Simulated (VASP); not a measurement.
SrBrF (space group P4/nmm): the band gap from VASP (plane waves, PAW) at several levels of theory. Gaps are without spin-orbit coupling. Each level names its cell: its own relaxed one, PBE's, or the starting one. A gap is the smallest over the k-mesh and a band path; hybrids may have named points in place of the path, and GW has the mesh alone.

```csv
level,band gap (eV)
PBEsol (own cell),5.03
r2SCAN (own cell),5.82
```

The cell of the PBEsol (own cell) run:

SrBrF is modelled in the tetragonal space group P4/nmm, origin choice 1 (No. 129), Pearson symbol tP6. Lattice parameters: a = 4.185 Å, b = 4.185 Å, c = 7.304 Å, α = 90.00°, β = 90.00°, γ = 90.00°. Sr on 2c is coordinated by 4 F at 2.495 Å and 5 Br at 3.202–3.362 Å and 1 Br at 3.942 Å. Br on 2c is surrounded by 5 Sr at 3.202–3.362 Å and 1 Sr at 3.942 Å. F on 2a has 4 Sr at 2.495 Å (tetrahedral). (Neighbours: up to the widest gap in distance over summed covalent radii, below 1.35, at either atom; cation-cation and far metal-metal contacts left out.)

Only levels that ran to the end are used. Left out are those held back, those with too coarse a band path, GW runs whose mesh misses a band edge, hybrids' fits of cells that aren't cubic and levels without matching references; a question may draw on a part of the rest.

The structure comes from a computed database's SrBrF entry (P4/nmm); how it stands against other phases isn't given here.
